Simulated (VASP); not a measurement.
A convergence study with VASP on WSi₂ (MoSi2 type): one setting is varied, all else stays as given below, so the limit is that of these other settings. Each run relaxes cell and ions; the cell shown is the tightest run's result. The basis is that of the starting cell, so low cut-offs carry a Pulay error.

```xyz
3
Lattice="-1.6149 1.6149 3.9345 1.6149 -1.6149 3.9345 1.6149 1.6149 -3.9345" Properties=species:S:1:pos:R:3 pbc="T T T"
Si     0.0000     0.0000     5.2371
Si     0.0000     0.0000     2.6319
W      0.0000     0.0000     0.0000
```

Calculation: PBE GGA, VASP's PBE PAW potentials (set 64) (plane waves; VASP 6.6.1). The tightest run used: 700 eV cut-off, 11×11×11 Γ-centred mesh, first-order Methfessel-Paxton smearing of 0.10 eV, potentials Si W_sv.

The reference is ENCUT = 700, which took about 8 core-minutes. Times come from single runs on busy shared machines, so they are rough: good to a factor of about 2.

Problem. Of the settings ENCUT = 150; ENCUT = 200; ENCUT = 250; ENCUT = 300; ENCUT = 350; ENCUT = 400; ENCUT = 450; ENCUT = 500; ENCUT = 550; ENCUT = 600; ENCUT = 650; ENCUT = 700, which is the lowest that keeps the difference from the reference in relaxed volume (Å³/atom) within 0.1 from there on, and what does it cost?

Solution. ENCUT = 250; its cost over the reference is about 1/4.
```tsv
setting	relaxed volume below the reference by (Å³/atom)	cost over the reference
ENCUT = 150	1.368	about 1/6
ENCUT = 200	0.195	about 1/7
ENCUT = 250	0.036	about 1/4
ENCUT = 300	0.037	about 1/3
ENCUT = 350	0.016	about 1/2
ENCUT = 400	0.005	about 1/2
ENCUT = 450	0.003	about 1/2
ENCUT = 500	0.003	within a factor of 2
ENCUT = 550	0.002	within a factor of 2
ENCUT = 600	0.001	within a factor of 2
ENCUT = 650	0.000	within a factor of 2
ENCUT = 700	0.000	reference
```

Left out are rungs that failed or repeat a setting and relaxations that didn't move; long series are thinned to 24 rows.

The compound is WSi2 in the MoSi2 type structure.
